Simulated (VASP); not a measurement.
Calculation: PBE GGA, VASP's PBE PAW potentials (set 64) (plane waves; VASP).

A VASP calculation is set up with these files.

### POSCAR
```
SrO
1
    0.0000000000     2.6023952996     2.6023952996
    2.6023952996     0.0000000000     2.6023952996
    2.6023952996     2.6023952996     0.0000000000
Sr O
1 1
Direct
 -0.0048032672   0.0048032672   0.0048032672
  0.5000000000   0.5000000000   0.5000000000
```

**INCAR**
```
ALGO  =  Normal
EDIFF  =  1E-7
ENCUT  =  600
GGA  =  PE
ISIF  =  2
ISMEAR  =  0
LASPH  =  .True.
LCHARG  =  .False.
LMAXMIX  =  4
LREAL  =  .False.
LWAVE  =  .False.
NELM  =  100
PREC  =  Accurate
SIGMA  =  0.05
SYSTEM  =  SrO
```

KPOINTS:
```
K-points
0
gamma
  8 8 8
```

POTCAR, in this order: Sr_sv O (PBE.64 set). Program: vasp_std.

Problem. Estimate the energy per atom (σ→0).

Solution. 
```
Quantity                       Result
---------------------  --------------
energy per atom (σ→0)  -6.028 eV/atom
```

### OSZICAR
```
...
DAV:   9    -0.120553301859E+02   -0.59540E-03   -0.13447E-02  2020   0.979E-01    0.220E-01
DAV:  10    -0.120560234335E+02   -0.69325E-03   -0.11332E-03  1520   0.342E-01    0.610E-02
DAV:  11    -0.120561519754E+02   -0.12854E-03   -0.19932E-04  1692   0.125E-01    0.465E-02
DAV:  12    -0.120561690669E+02   -0.17092E-04   -0.25778E-05  1580   0.511E-02    0.285E-02
DAV:  13    -0.120561676085E+02    0.14585E-05   -0.36152E-06  1824   0.230E-02    0.271E-03
DAV:  14    -0.120561674617E+02    0.14678E-06   -0.44775E-07  1712   0.643E-03    0.147E-03
DAV:  15    -0.120561674488E+02    0.12922E-07   -0.35435E-08  1076   0.187E-03
   1 F= -.12056167E+02 E0= -.12056167E+02  d E =-.900544E-16
```

The compound is SrO in the rock salt structure. This cell was strained or had an atom moved on purpose.
